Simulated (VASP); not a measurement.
All values below come from PBE GGA, VASP's PBE PAW potentials (set 64) (plane waves; VASP).

VASP input:

File KPOINTS:
```
Automatic
0
G
  7 7 1
0 0 0
```

**INCAR**
```
! general
SYSTEM  = Ge on CeO2
PREC    = Normal
ENCUT   = 450
LREAL   = Auto
LASPH   = T
SYMPREC = 1E-4

! electronic loop
EDIFF   = 1E-6   ! SCF stop (eV)
NELM    = 100
NELMIN  = 4
ALGO    = Normal
LMAXMIX = 6   ! l cut-off of mixed one-centre charges

! smearing
ISMEAR  = 1
SIGMA   = 0.1   ! width (eV)

! functional
GGA     = PE

! output
LWAVE   = F
LCHARG  = F
LORBIT  = 11
LVHAR   = T

! other
LDIPOL  = T
IDIPOL  = 3
DIPOL   = 0.5 0.5 0.5
```

POSCAR:
```
Ge on CeO2
1
    4.0008100000     0.0000000000     0.0000000000
   -2.0004050000     3.4648030000     0.0000000000
    0.0000000000     0.0000000000    32.2586200000
O Ce Ge
6 3 6
Direct
  0.6666670000   0.3333330000   0.2323301308
  0.3333330000   0.6666670000   0.3296026186
  0.0000000000   0.0000000000   0.2821557987
  0.0000000000   0.0000000000   0.4255606713
  0.6666670000   0.3333330000   0.3775551713
  0.3333330000   0.6666670000   0.4755460757
  0.3333330000   0.6666670000   0.2565550210
  0.0000000000   0.0000000000   0.3576410794
  0.6666670000   0.3333330000   0.4460442486
  0.0000000000   0.0000000000   0.5641169207
  0.3333330000   0.6666670000   0.5384584893
  0.6666670000   0.3333330000   0.6659487431
  0.0000000000   0.0000000000   0.6401470753
  0.3333330000   0.6666670000   0.7697513098
  0.6666670000   0.3333330000   0.7418296465
```

POTCAR, in this order: O Ce Ge (PBE.64 set). Program: vasp_std. Read from the step before: WAVECAR.

What VASP printed:

### OUTCAR
```
 ion  position               nearest neighbor table
   1  0.667  0.333  0.232-   7 2.44   7 2.44   7 2.44
   2  0.333  0.667  0.330-   7 2.36   8 2.48   8 2.48   8 2.48
   3  0.000  0.000  0.282-   8 2.44   7 2.45   7 2.45   7 2.45
   4  0.000  0.000  0.426-   8 2.19   9 2.40   9 2.40   9 2.40
   5  0.667  0.333  0.378-   9 2.21   8 2.40   8 2.40   8 2.40
   6  0.333  0.667  0.476-  11 2.03   9 2.50   9 2.50   9 2.50
   7  0.333  0.667  0.257-   2 2.36   1 2.44   1 2.44   1 2.44   3 2.45   3 2.45   3 2.45
   8  0.000  0.000  0.358-   4 2.19   5 2.40   5 2.40   5 2.40   3 2.44   2 2.48   2 2.48   2 2.48
  LATTYP: Found a hexagonal cell.
 ALAT       =     4.0008100000
 C/A-ratio  =     8.0630222380
 Subroutine PRICEL returns:
 Original cell was already a primitive cell.
 Subroutine GETGRP returns: Found  6 space group operations
The static configuration has the point symmetry C_3v.
The dynamic configuration has the point symmetry C_3v.
 Subroutine INISYM returns: Found  6 space group operations
 Subroutine IBZKPT returns following result:
 Found      8 irreducible k-points:

 Following reciprocal coordinates:
            Coordinates               Weight
  0.000000  0.000000  0.000000      1.000000
  0.142857 -0.000000  0.000000      6.000000
...
```

### OSZICAR
```
       N       E                     dE             d eps       ncg     rms          rms(c)
DAV:   1    -0.102713446777E+03   -0.10271E+03   -0.11378E-01  1624   0.157E+00    0.237E+00
DAV:   2    -0.133579984845E+03   -0.30867E+02   -0.20054E+02  1483   0.215E+01    0.765E+01
DAV:   3    -0.104215235927E+03    0.29365E+02   -0.76345E+01  1550   0.265E+01    0.309E+01
DAV:   4    -0.102601107482E+03    0.16141E+01   -0.38244E+01  1456   0.136E+01    0.151E+01
DAV:   5    -0.102125618541E+03    0.47549E+00   -0.14454E+01  1432   0.507E+00    0.418E+00
DAV:   6    -0.102879514985E+03   -0.75390E+00   -0.48842E+00  1416   0.307E+00    0.322E+00
DAV:   7    -0.102820331527E+03    0.59183E-01   -0.58598E-01  1352   0.178E+00    0.337E+00
DAV:   8    -0.102784661683E+03    0.35670E-01   -0.65896E-02  1536   0.622E-01    0.324E+00
DAV:   9    -0.102771455337E+03    0.13206E-01   -0.25325E-03  1536   0.246E-01    0.314E+00
DAV:  10    -0.102732573332E+03    0.38882E-01   -0.40064E-03  1528   0.256E-01    0.272E+00
DAV:  11    -0.102673794409E+03    0.58779E-01   -0.26457E-02  1488   0.529E-01    0.122E+00
DAV:  12    -0.102669268501E+03    0.45259E-02   -0.66877E-03  1392   0.251E-01    0.946E-01
DAV:  13    -0.102669719411E+03   -0.45091E-03   -0.15179E-03  1280   0.133E-01    0.109E+00
DAV:  14    -0.102664189471E+03    0.55299E-02   -0.30942E-03  1192   0.168E-01    0.864E-01
DAV:  15    -0.102662001039E+03    0.21884E-02   -0.12747E-03  1512   0.101E-01    0.681E-01
DAV:  16    -0.102661654416E+03    0.34662E-03   -0.15419E-04  1392   0.438E-02    0.665E-01
DAV:  17    -0.102660808893E+03    0.84552E-03   -0.28809E-04  1224   0.594E-02    0.671E-01
DAV:  18    -0.102659198781E+03    0.16101E-02   -0.59122E-04  1392   0.970E-02    0.586E-01
DAV:  19    -0.102658841079E+03    0.35770E-03   -0.17174E-04  1424   0.498E-02    0.552E-01
DAV:  20    -0.102658214812E+03    0.62627E-03   -0.65412E-05  1576   0.390E-02    0.476E-01
DAV:  21    -0.102657586837E+03    0.62798E-03   -0.86383E-05  1464   0.475E-02    0.410E-01
DAV:  22    -0.102657547276E+03    0.39561E-04   -0.57119E-05  1496   0.306E-02    0.436E-01
DAV:  23    -0.102656640888E+03    0.90639E-03   -0.26909E-04  1408   0.799E-02    0.337E-01
DAV:  24    -0.102656206203E+03    0.43469E-03   -0.24138E-04  1632   0.671E-02    0.299E-01
DAV:  25    -0.102655884242E+03    0.32196E-03   -0.10565E-04  1664   0.460E-02    0.237E-01
DAV:  26    -0.102655717177E+03    0.16707E-03   -0.82345E-05  1424   0.376E-02    0.225E-01
DAV:  27    -0.102655262733E+03    0.45444E-03   -0.51536E-04  1424   0.951E-02    0.111E-01
DAV:  28    -0.102655322210E+03   -0.59477E-04   -0.68332E-05  1456   0.324E-02    0.159E-01
DAV:  29    -0.102655216315E+03    0.10590E-03   -0.39324E-05  1376   0.273E-02    0.106E-01
DAV:  30    -0.102655219664E+03   -0.33498E-05   -0.10547E-05  1264   0.119E-02    0.113E-01
DAV:  31    -0.102655158953E+03    0.60711E-04   -0.97965E-05  1472   0.380E-02    0.884E-02
DAV:  32    -0.102655130156E+03    0.28797E-04   -0.50685E-05  1504   0.283E-02    0.262E-02
DAV:  33    -0.102655133730E+03   -0.35740E-05   -0.69760E-06  1072   0.113E-02    0.222E-02
DAV:  34    -0.102655133440E+03    0.28960E-06   -0.26319E-06   816   0.795E-03
   1 F= -.10265513E+03 E0= -.10265719E+03  d E =0.615633E-02
```

OUTCAR:
```
------------------------ aborting loop because EDIFF is reached ----------------------------------------
  FORCE on cell =-STRESS in cart. coord.  units (eV):
  Direction    XX          YY          ZZ          XY          YZ          ZX
  --------------------------------------------------------------------------------------
  Total       -6.7537012     -6.7537009     -1.0876049     -0.0000000      0.0000000      0.0000000
  in kB      -24.1980388    -24.1980375     -3.8968123     -0.0000000      0.0000000      0.0000000
  external PRESSURE =     -17.4309629 kB  Pullay stress =       0.0000000 kB
  volume of cell :      447.17
      direct lattice vectors                 reciprocal lattice vectors
     4.000810000  0.000000000  0.000000000     0.249949385  0.144308349  0.000000000
    -2.000405000  3.464803000  0.000000000     0.000000000  0.288616698  0.000000000
     0.000000000  0.000000000 32.258620000     0.000000000  0.000000000  0.030999466
 POSITION                                       TOTAL-FORCE (eV/Angst)
 -----------------------------------------------------------------------------------
      2.00041      1.15493      7.49465        -0.000000      0.000000      0.484113
     -0.00000      2.30987     10.63253        -0.000000      0.000000      0.629357
      0.00000      0.00000      9.10196        -0.000000     -0.000000      0.052582
      0.00000      0.00000     13.72800        -0.000000     -0.000000      0.799426
      2.00041      1.15493     12.17941        -0.000000      0.000000      1.033117
     -0.00000      2.30987     15.34046         0.000000     -0.000000      1.152362
     -0.00000      2.30987      8.27611         0.000000      0.000000      0.671460
      0.00000      0.00000     11.53701        -0.000000     -0.000000     -4.014791
      2.00041      1.15493     14.38877         0.000000      0.000000      0.082595
      0.00000      0.00000     18.19763        -0.000000     -0.000000     -0.272780
     -0.00000      2.30987     17.36993        -0.000000     -0.000000     -1.169830
      2.00041      1.15493     21.48259        -0.000000     -0.000000     -0.193015
      0.00000      0.00000     20.65026        -0.000000     -0.000000      0.190787
     -0.00000      2.30987     24.83111        -0.000000     -0.000000      0.022242
      2.00041      1.15493     23.93040        -0.000000     -0.000000      0.532375
 -----------------------------------------------------------------------------------
    total drift:                                0.000083     -0.000055     -0.101269
  FREE ENERGIE OF THE ION-ELECTRON SYSTEM (eV)
  ---------------------------------------------------
  free  energy   TOTEN  =      -102.6551334404 eV

  energy  without entropy=     -102.6612897664  energy(sigma->0) =     -102.65718555

 total charge

# of ion       s       p       d       f       tot
--------------------------------------------------
    1        1.582   3.341   0.000   0.000   4.922
    2        1.580   3.393   0.000   0.000   4.973
    3        1.583   3.379   0.000   0.000   4.962
    4        1.586   3.459   0.000   0.000   5.045
    5        1.586   3.448   0.000   0.000   5.034
    6        1.581   3.398   0.000   0.000   4.978
    7        2.001   5.774   0.731   0.935   9.441
    8        2.010   5.800   0.818   0.965   9.593
    9        2.021   5.776   0.774   1.051   9.622
   10        1.150   1.253   0.061   0.000   2.464
   11        1.142   1.149   0.090   0.000   2.381
   12        1.155   1.217   0.064   0.000   2.436
   13        1.151   1.234   0.061   0.000   2.446
   14        1.205   1.085   0.042   0.000   2.332
   15        1.146   1.212   0.060   0.000   2.418
--------------------------------------------------
tot         22.477  44.919   2.700   2.951  73.047
```
(Selected blocks of OUTCAR.)

This is a single-point calculation, converged electronically. The atoms were held fixed and are far from relaxed, as the large forces show.  At this cut-off the stress carries a Pulay error, which pulls relaxed volumes low.

The cell is a slab of Ge on CeO2 with vacuum, on one in-plane lattice, to which the CeO2 is stretched. The run is not spin-polarised, so no magnetic state was tried.
